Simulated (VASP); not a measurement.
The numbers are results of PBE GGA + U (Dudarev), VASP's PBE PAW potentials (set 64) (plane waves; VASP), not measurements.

VASP ran on this input.

File KPOINTS:
```
Automatic mesh
0
Gamma
9 9 5
0 0 0
```

### INCAR
```
! general
SYSTEM    = MnAs
PREC      = Accurate
ENCUT     = 400
LREAL     = F
LASPH     = T

! electronic loop
EDIFF     = 1E-6
NELM      = 100
ALGO      = Normal
LMAXMIX   = 4

! smearing
ISMEAR    = 1
SIGMA     = 0.1

! functional
GGA       = PE

! spin
ISPIN     = 2
MAGMOM    = 2*3.6 2*0.0

! DFT+U
LDAU      = T
LDAUTYPE  = 2
LDAUL     = 2 -1
LDAUU     = 5.0 0
LDAUJ     = 0 0
LDAUPRINT = 1

! ions
ISIF      = 2

! output
LWAVE     = F
LCHARG    = F
LORBIT    = 10
```

**POSCAR**
```
MnAs
1
    1.8104810000    -3.2532210000     0.0000000000
    1.8104810000     3.2532210000     0.0000000000
    0.0000000000     0.0000000000     5.6994760000
Mn As
2 2
Direct
  0.0000000000   0.0000000000   0.5000000000
  0.0000000000   0.0000000000   0.0000000000
  0.3333330000   0.6666670000   0.2500000000
  0.6925820000   0.3592480000   0.7500000000
```

POTCAR, in this order: Mn_pv As (PBE.64 set). Program: vasp_std.

**Question.** What will the output report for the number of irreducible k-points (NKPTS), number of bands (NBANDS), largest plane-wave count, number of space-group operations, FFT grid (NGX, NGY, NGZ)?

**Answer.** 
| Item | Value |
|---|---|
| number of irreducible k-points (NKPTS) | 123 |
| number of bands (NBANDS) | 26 |
| largest plane-wave count | 1232 |
| number of space-group operations | 2 |
| FFT grid (NGX, NGY, NGZ) | 24 × 24 × 40 |

The compound is MnAs in the NiAs type structure. The cell was not relaxed at this level, atoms are displaced from their ideal sites. The run is one of a series of settings (LDAU = .TRUE., LDAUJ = 0 0, LDAUL = 2 -1, LDAUTYPE = 2, LDAUU = 5.0 0 against the base run), some of them coarse on purpose.
